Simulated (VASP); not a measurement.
GaSb (zinc blende): the LDA highest Γ mode (no LO-TO splitting) against the volume, with the cell scaled uniformly; LDA's own equilibrium is at 27.682 Å³/atom. VASP (PAW), 400 eV cut-off, 12×12×12 Γ-centred mesh, Gaussian smearing of 0.010 eV, potentials Ga_d Sb.   Fit ln ω as a straight line in ln V.

| V (Å³/atom) | ln(ω/cm⁻¹) |
|---|---|
| 25.191 | 5.5425 |
| 26.021 | 5.5023 |
| 26.852 | 5.4668 |
| 27.682 | 5.4283 |

Problem. Fit the rows as the text says and predict the value at 24.361.

Solution. The slope is -1.20, a mode Grüneisen parameter of 1.20. The line misses the rows by up to 0.0013 and gives 5.5826 at 24.361. The run gave 5.5830, +0.0004 from the line.

Left out are failed runs and those whose mesh is unfit for this quantity.

The compound is GaSb in the zinc blende structure.
